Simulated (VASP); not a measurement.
The cell holds one Cs (bcc) (100) slab, with vacuum along c, ions free to move until forces fall under 0.03 eV/Å, no reconstruction beyond this cell, dipole correction on.

Consider the following.

```xyz
4
Lattice="6.1496 0.0000 0.0000 0.0000 6.1496 0.0000 0.0000 0.0000 27.4211" Properties=species:S:1:pos:R:3 pbc="T T T"
Cs     3.0748     0.0000     9.0983
Cs     0.0000     3.0748    12.1731
Cs     3.0748     0.0000    15.2479
Cs     0.0000     3.0748    18.3227
```

Level of theory: PBE GGA, VASP's PBE PAW potentials (set 64) (plane waves; VASP 6.6.1). Numerical set-up: 400 eV cut-off, 5×5×1 Γ-centred mesh, first-order Methfessel-Paxton smearing of 0.10 eV, potentials Cs_sv.

Slab and bulk use different k-meshes, so the surface energy is good to a few per cent at best. Unless said otherwise, spin-orbit coupling is left out, though it shifts the bands of the heavy elements here.

The surface energy comes out as 0.07 J/m^2. The work function comes out as 2.02 eV. The band gap (on the k-mesh) comes out as none (metal, semimetal or under 0.01 eV).

The cell is a thin slab with vacuum, built from Cs (bcc): (100) face.
